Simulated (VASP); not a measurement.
# CdTeH2O (P1) in VASP: single point with LDA

Aim: the single point of CdTeH2O with LDA.

Program: VASP 6.6.1. These are calculated values, not measurements. Logs are shortened: lines on timing, memory, paths and dates and some standing lists are left out, and cuts for length are marked.

## Step 1: The cell of the first run

The typed cell holds 10 atoms: a = 4.227 Å, b = 6.854 Å, c = 6.888 Å, α = 116.08°, β = 102.71°, γ = 101.77°.

## Step 2: Single point, LDA

File INCAR:

```
PREC = Accurate ; ENCUT = 520
EDIFF = 1E-6 ; ISMEAR = 0
SIGMA = 0.01 ; LREAL = False
LASPH = True ; NELM = 60
ALGO = Normal ; ISIF = 2
LWAVE = False ; LCHARG = False
GGA = CA ; NBANDS = 37
```

File KPOINTS:

```
Automatic mesh
0
Gamma
  6 4 4
```

File POSCAR:

```
CdTeH2O
1.0
    4.2267833430      0.0000000000      0.0000000000
   -1.3984292970      6.7094484570      0.0000000000
   -1.5151124140     -3.4097291540      5.7903369560
Cd H O Te
2 4 2 2
Direct
    0.3190767681      0.0501333250      0.2915667422
    0.8250232166      0.8179058263      0.5261611092
    0.6729572019      0.7825099026      0.0960538926
    0.5307420950      0.2783759208      0.9517167200
    0.2778270307      0.5458479257      0.6364993203
    0.1732453926      0.6200521570      0.2604609863
    0.7569561326      0.9268602536      0.2466193232
    0.2610213924      0.7732851348      0.4025419560
    0.1400710805      0.2021393325      0.9728300791
    0.6538896895      0.4947692216      0.6797938712
```

Potentials or basis: VASP PAW LDA potentials, release 64 (Cd, H, O, Te).

Launch:

```console
> cat potpaw_LDA.64/Cd/POTCAR potpaw_LDA.64/H/POTCAR potpaw_LDA.64/O/POTCAR potpaw_LDA.64/Te/POTCAR > POTCAR
> mpirun -np 1 vasp_std > vasp.out
```

OUTCAR:

```text
PREC = Accurate
   ENCUT = 520
   EDIFF = 1E-6
   ISMEAR = 0
   LREAL = False
   LASPH = True
   NELM = 60
   ISIF = 2
   GGA = CA

 ion  position               nearest neighbor table
   1  0.319  0.050  0.292-   7 2.21   7 2.25   8 2.33  10 2.80   9 2.84   2 3.44   2 3.45
   2  0.825  0.818  0.526-   8 2.21   8 2.25   7 2.34   9 2.80  10 2.88   1 3.44   1 3.45
   3  0.673  0.783  0.096-   7 0.99
   4  0.531  0.278  0.952-   9 1.69
   5  0.278  0.546  0.636-  10 1.69
   6  0.173  0.620  0.260-   8 0.99
   7  0.757  0.927  0.247-   3 0.99   1 2.21   1 2.25   2 2.34
   8  0.261  0.773  0.403-   6 0.99   2 2.21   2 2.25   1 2.33
   9  0.140  0.202  0.973-   4 1.69   2 2.80   1 2.84
  10  0.654  0.495  0.680-   5 1.69   1 2.80   2 2.88

  LATTYP: Found a triclinic cell.
 ALAT       =    18.6299370613
 B/A-ratio  =     0.3678828477
 C/A-ratio  =     0.6217388518
 COS(alpha) =     0.0057416570
 COS(beta)  =     0.3141729959
 COS(gamma) =     0.9446386773

  Lattice vectors:

 A1 = (  -5.5085295230,  16.8286260680,  -5.7903369560)
 A2 = (  -1.3984292970,   6.7094484570,   0.0000000000)
 A3 = (   0.2018707820,   0.1100098510, -11.5806739120)

Analysis of symmetry for initial positions (statically):
=====================================================================
 Subroutine PRICEL returns:
 Original cell was already a primitive cell.

 Routine SETGRP: Setting up the symmetry group for a
 triclinic supercell.

 Subroutine GETGRP returns: Found  1 space group operations
 (whereof  1 operations were pure point group operations)
 out of a pool of  2 trial point group operations.

The static configuration has the point symmetry C_1 .

Analysis of symmetry for dynamics (positions and initial velocities):
=====================================================================
 Subroutine PRICEL returns:
 Original cell was already a primitive cell.

 Routine SETGRP: Setting up the symmetry group for a
 triclinic supercell.

 Subroutine GETGRP returns: Found  1 space group operations
 (whereof  1 operations were pure point group operations)
 out of a pool of  2 trial point group operations.

The dynamic configuration has the point symmetry C_1 .

 Subroutine INISYM returns: Found  1 space group operations
 (whereof  1 operations are pure point group operations),
 and found     1 'primitive' translations

----------------------------------------------------------------------------------------

                                     Primitive cell

  volume of cell :     164.2104

  direct lattice vectors                    reciprocal lattice vectors
     4.226783343  0.000000000  0.000000000     0.236586529  0.049310988  0.090943291
    -1.398429297  6.709448457  0.000000000     0.000000000  0.149043548  0.087766590
    -1.515112414 -3.409729154  5.790336956     0.000000000  0.000000000  0.172701521

  length of vectors
     4.226783343  6.853634298  6.888383017     0.258215882  0.172965180  0.172701521

  position of ions in fractional coordinates (direct lattice)
     0.319076768  0.050133325  0.291566742
     0.825023217  0.817905826  0.526161109
     0.672957202  0.782509903  0.096053893
     0.530742095  0.278375921  0.951716720
     0.277827031  0.545847926  0.636499320
     0.173245393  0.620052157  0.260460986
     0.756956133  0.926860254  0.246619323
     0.261021392  0.773285135  0.402541956
     0.140071081  0.202139333  0.972830079
     0.653889689  0.494769222  0.679793871

  ion indices of the primitive-cell ions
   primitive index   ion index
                 1           1
                 2           2
                 3           3
                 4           4
                 5           5
                 6           6
                 7           7
                 8           8
                 9           9
                10          10

----------------------------------------------------------------------------------------

 KPOINTS: Automatic mesh

Automatic generation of k-mesh.
 Grid dimensions read from file:
 generate k-points for:    6    4    4

 Generating k-lattice:

  Cartesian coordinates                     Fractional coordinates (reciprocal lattice)
     0.039431088  0.008218498  0.015157215     0.166666667  0.000000000  0.000000000
     0.000000000  0.037260887  0.021941647     0.000000000  0.250000000  0.000000000
     0.000000000  0.000000000  0.043175380     0.000000000  0.000000000  0.250000000

  Length of vectors
     0.043035980  0.043241295  0.043175380

  Shift w.r.t. Gamma in fractional coordinates (k-lattice)
     0.000000000  0.000000000  0.000000000

 Subroutine IBZKPT returns following result:
 ===========================================

 Found     52 irreducible k-points:

 Following reciprocal coordinates:
            Coordinates               Weight
  0.000000  0.000000  0.000000      1.000000
  0.166667  0.000000 -0.000000      2.000000
  0.333333  0.000000 -0.000000      2.000000
  0.500000  0.000000 -0.000000      1.000000
  0.000000  0.250000  0.000000      2.000000
  0.166667  0.250000 -0.000000      2.000000
[... 16 lines left out ...]
  0.333333  0.250000  0.250000      2.000000
  0.500000  0.250000  0.250000      2.000000
 [... further k-points ...]
   k-points           NKPTS =     52   k-points in BZ     NKDIM =     52   number of bands    NBANDS=     37
   number of dos      NEDOS =    301   number of ions     NIONS =     10
   total plane-waves  NPLWV =  93312
   dimension x,y,z NGX =    32 NGY =   54 NGZ =   54
   dimension x,y,z NGXF=    64 NGYF=  108 NGZF=  108
   ions per type =               2   4   2   2
   NGX,Y,Z   is equivalent  to a cutoff of  12.59, 13.10, 13.03 a.u.
   NGXF,Y,Z  is equivalent  to a cutoff of  25.17, 26.20, 26.06 a.u.
 SYSTEM =  unknown system
   PREC   = accura    normal or accurate (medium, high low for compatibility)
   ISTART =      0    job   : 0-new  1-cont  2-samecut
   ICHARG =      2    charge: 1-file 2-atom 10-const
   ISPIN  =      1    spin polarized calculation?
   LNONCOLLINEAR =      F non collinear calculations
   LSORBIT =      F    spin-orbit coupling
   LASPH  =      T    aspherical Exc in radial PAW
   ENCUT  =  520.0 eV  38.22 Ry    6.18 a.u.   7.86 12.74 12.81*2*pi/ulx,y,z
   NELM   =     60;   NELMIN=  2; NELMDL= -5     # of ELM steps
   EDIFF  = 0.1E-05   stopping-criterion for ELM
   LREAL  =      F    real-space projection
   EDIFFG = 0.1E-04   stopping-criterion for IOM
   NSW    =      0    number of steps for IOM
   IBRION =     -1    ionic relax: 0-MD 1-quasi-New 2-CG
   NFREE  =      0    steps in history (QN), initial steepest desc. (CG)
   ISIF   =      2    stress and relaxation
   ISYM   =      2    0-nonsym 1-usesym 2-fastsym
   POTIM  = 0.5000    time-step for ionic-motion
   TEBEG  =    0.0;   TEEND  =   0.0 temperature during run
   PSTRESS=    0.0 pullay stress
   NELECT =      52.0000    total number of electrons
   NUPDOWN=      -1.0000    fix difference up-down
   EMIN   =  10.00;   EMAX   =-10.00  energy-range for DOS
   EFERMI =   0.00;   METHOD = LEGACY
   ISMEAR =     0;   SIGMA  =   0.01  broadening in eV -4-tet -1-fermi 0-gaus
   EFERMI_NEDOS =   21; number of points for ismear=-14 and -15
   IALGO  =     38    algorithm
   IMIX   =      4    mixing-type and parameters
     AMIX     =   0.40;   BMIX     =  1.00
     AMIX_MAG =   1.60;   BMIX_MAG =  1.00
  volume/ion in A,a.u.               =      16.42       110.81
  Fermi-wavevector in a.u.,A,eV,Ry     =   1.115858  2.108667 16.941156  1.245140
  Thomas-Fermi vector in A             =   2.252467
   LORBIT       =      0    0 simple, 1 ext, 2 COOP (PROOUT), +10 PAW based schemes
   GGA     = CA    functional components
   LHFCALC =     F    Hartree Fock is set to
   AEXX    =    0.0000 exact exchange contribution
   IVDW    =     0    specifies the selected vdW correction
   LEPSILON=     F    determine dielectric tensor
   LRPA    =     F    only Hartree local field effects (RPA)
 non-spin polarized calculation
 Gauss-broadening in eV      SIGMA  =   0.01
  energy-cutoff  :      520.00
  volume of cell :      164.21
 maximum number of plane-waves:      4464
   NGX = 15   NGY = 25   NGZ = 25

 number of electron      52.0000002 magnetization

 Free energy of the ion-electron system (eV)
  ---------------------------------------------------
  ext. energy  EPLUGINS =         0.00000000
  ---------------------------------------------------
  free energy    TOTEN  =       -40.81533907 eV

  energy without entropy =      -40.81533907  energy(sigma->0) =      -40.81533907

 E-fermi :   1.9608     XC(G=0):  -9.4111

 val. band max:        1.8462254990   @ k =   0.0000   0.2500   0.2500
 cond. band min:       3.1998551288   @ k =   0.0000   0.0000   0.0000
 fundamental gap:      1.3536296298
 Fermi energy:         1.9608429742

 k-point     1 :       0.0000    0.0000    0.0000
  band No.  band energies     occupation
      1     -17.0994      2.00000
      2     -16.5909      2.00000
      3      -9.4955      2.00000
      4      -8.8479      2.00000
      5      -6.1213      2.00000
      6      -5.9839      2.00000
[... 29 lines left out ...]
     36      10.0296      0.00000
     37      10.4779      0.00000

 k-point     2 :       0.1667    0.0000   -0.0000
  band No.  band energies     occupation
      1     -17.0497      2.00000
      2     -16.6066      2.00000
      3      -9.3668      2.00000
      4      -8.7801      2.00000
      5      -6.1146      2.00000
      6      -6.0928      2.00000
[... 29 lines left out ...]
     36       9.8334      0.00000
     37      10.3369      0.00000

 k-point     3 :       0.3333    0.0000   -0.0000
  band No.  band energies     occupation
      1     -16.9236      2.00000
      2     -16.6645      2.00000
      3      -9.0459      2.00000
      4      -8.6601      2.00000
      5      -6.0756      2.00000
      6      -6.0520      2.00000
[... 29 lines left out ...]
     36       9.8595      0.00000
     37      10.2350      0.00000

 k-point     4 :       0.5000    0.0000   -0.0000
  band No.  band energies     occupation
      1     -16.7802      2.00000
      2     -16.7737      2.00000
      3      -8.7915      2.00000
      4      -8.6634      2.00000
      5      -5.9924      2.00000
      6      -5.9817      2.00000
[... 29 lines left out ...]
     36       9.8684      0.00000
     37      11.0580      0.00000
[... 683 lines left out ...]
      1     -17.0462      2.00000
      2     -16.6084      2.00000
      3      -9.2049      2.00000
      4      -8.9829      2.00000
      5      -6.1366      2.00000
      6      -6.0954      2.00000
[... 29 lines left out ...]
     36       9.3166      0.00000
     37       9.4379      0.00000

 k-point    23 :       0.3333    0.2500    0.2500
  band No.  band energies     occupation
      1     -16.9210      2.00000
      2     -16.6661      2.00000
      3      -8.9220      2.00000
      4      -8.8422      2.00000
      5      -6.0535      2.00000
      6      -6.0246      2.00000
[... 29 lines left out ...]
     36       9.1557      0.00000
     37       9.7564      0.00000

 k-point    24 :       0.5000    0.2500    0.2500
  band No.  band energies     occupation
      1     -16.7803      2.00000
      2     -16.7731      2.00000
      3      -8.8941      2.00000
      4      -8.6215      2.00000
      5      -5.9793      2.00000
      6      -5.9328      2.00000
[... 29 lines left out ...]
     36       9.6909      0.00000
     37      10.5828      0.00000

 [... further k-points ...]

------------------------ aborting loop because EDIFF is reached ----------------------------------------

  FORCE on cell =-STRESS in cart. coord.  units (eV):
  Direction    XX          YY          ZZ          XY          YZ          ZX
  --------------------------------------------------------------------------------------
  -------------------------------------------------------------------------------------
  Total        0.7969146      0.4529972      0.4815887     -0.0123027      0.0527881     -0.0246692
  in kB        7.7753819      4.4198288      4.6987919     -0.1200355      0.5150458     -0.2406943
  external PRESSURE =       5.6313342 kB  Pullay stress =       0.0000000 kB

 VOLUME and BASIS-vectors are now :
 -----------------------------------------------------------------------------
  energy-cutoff  :      520.00
  volume of cell :      164.21
      direct lattice vectors                 reciprocal lattice vectors
     4.226783343  0.000000000  0.000000000     0.236586529  0.049310988  0.090943291
    -1.398429297  6.709448457  0.000000000     0.000000000  0.149043548  0.087766590
    -1.515112414 -3.409729154  5.790336956     0.000000000  0.000000000  0.172701521

 POSITION                                       TOTAL-FORCE (eV/Angst)
 -----------------------------------------------------------------------------------
      0.83680     -0.65780      1.68827        -0.008118      0.079308     -0.000974
      1.54622      3.69363      3.04665        -0.007301     -0.033182      0.062224
      1.60463      4.92269      0.55618         0.015096     -0.079816     -0.163701
      0.41208     -1.37735      5.51076         0.067915      0.024341     -0.004070
     -0.55338      1.49205      3.68555        -0.071751      0.020480     -0.010274
     -0.52946      3.27211      1.50816         0.008966     -0.103023     -0.148533
      1.52969      5.37782      1.42801        -0.004234      0.066210      0.090915
     -0.58800      3.81576      2.33085         0.004861      0.039755      0.103573
     -1.16457     -1.96084      5.63301        -0.069412      0.010646      0.020705
      1.04199      1.00172      3.93624         0.063978     -0.024719      0.050134
 -----------------------------------------------------------------------------------
    total drift:                               -0.000009     -0.000338      0.000058

  FREE ENERGIE OF THE ION-ELECTRON SYSTEM (eV)
  ---------------------------------------------------
  free  energy   TOTEN  =       -40.8153390730 eV

  energy  without entropy=      -40.8153390730  energy(sigma->0) =      -40.81533907
```

Wall time 4.1 min (1 thread of Intel Xeon Platinum 8488C (Sapphire Rapids), shared host); peak memory 0.44 GiB.

Results:

- Free energy: -40.8153 eV
- Pressure: 0.6 GPa
- Largest force: 0.183 eV/Å
- Band gap on the k mesh: 1.35 eV (least direct gap 1.54 eV)

Forces in eV/Å, atoms in the order of the input:
```
Cd  -0.008  0.079 -0.001
Cd  -0.007 -0.033  0.062
H    0.015 -0.080 -0.164
H    0.068  0.024 -0.004
H   -0.072  0.020 -0.010
H    0.009 -0.103 -0.149
O   -0.004  0.066  0.091
O    0.005  0.040  0.104
Te  -0.069  0.011  0.021
Te   0.064 -0.025  0.050
```

Levels at points of the mesh, in eV from the valence-band top:
| k point | band 24 | band 25 | band 26 | band 27 | band 28 | band 29 |
| --- | --- | --- | --- | --- | --- | --- |
| (0.00, 0.00, 0.00) | -1.30 | -0.84 | -0.18 | 1.35 | 2.36 | 2.78 |
| (0.50, 0.00, 0.00) | -0.92 | -0.51 | -0.38 | 3.29 | 3.46 | 3.93 |
| (0.00, 0.50, 0.00) | -1.49 | -0.57 | -0.20 | 2.58 | 2.70 | 3.32 |
| (0.50, 0.50, 0.00) | -1.00 | -0.77 | -0.46 | 3.19 | 3.78 | 4.55 |
| (0.00, 0.00, 0.50) | -1.28 | -0.73 | -0.18 | 2.23 | 2.90 | 3.29 |
| (0.50, 0.00, 0.50) | -1.05 | -0.73 | -0.46 | 3.55 | 3.65 | 4.20 |
| (0.00, 0.50, 0.50) | -1.26 | -0.72 | -0.48 | 2.01 | 2.42 | 2.98 |
| (0.50, 0.50, 0.50) | -1.00 | -0.39 | -0.30 | 3.10 | 3.50 | 4.56 |

Caveat: spin-orbit coupling is left out, which moves the levels of the heavy elements.
